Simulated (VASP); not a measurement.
Input:

```
CELL_PARAMETERS angstrom
      0.00000     2.85115     2.99337
      2.84997     0.00000     2.99337
      2.84997     2.85115     0.00000
ATOMIC_POSITIONS crystal
  Hg 0.00000 0.00000 0.00000
  S  0.24088 0.25912 0.25912
```

Level of theory: r2SCAN meta-GGA, VASP's PBE PAW potentials (set 64) (plane waves; VASP). Numerical set-up: 400 eV cut-off, 7×7×7 Γ-centred mesh, Gaussian smearing of 0.050 eV, potentials Hg S.

Problem. Give the force on each atom (eV/Å).

Solution. 
```json
[
 {"atom": "Hg1", "Fx": "0.171", "Fy": "0.000", "Fz": "0.000"},
 {"atom": "S2", "Fx": "-0.171", "Fy": "0.000", "Fz": "0.000"}
]
```

Problem. Give the stress tensor in GPa (positive for a compressed cell).

Solution. 
```
 5.16   0.00   0.00
 0.00   5.28  -1.13
 0.00  -1.13   4.75
```
The pressure is its mean diagonal, 5.06 GPa.

The compound is HgS in the zinc blende structure, metacinnabar; cinnabar is the stable form. The cell was not relaxed at this level, atoms are displaced from their ideal sites. The run is one of a series of settings (GGA removed, LMIXTAU = .TRUE., METAGGA = R2SCAN against the base run), some of them coarse on purpose.
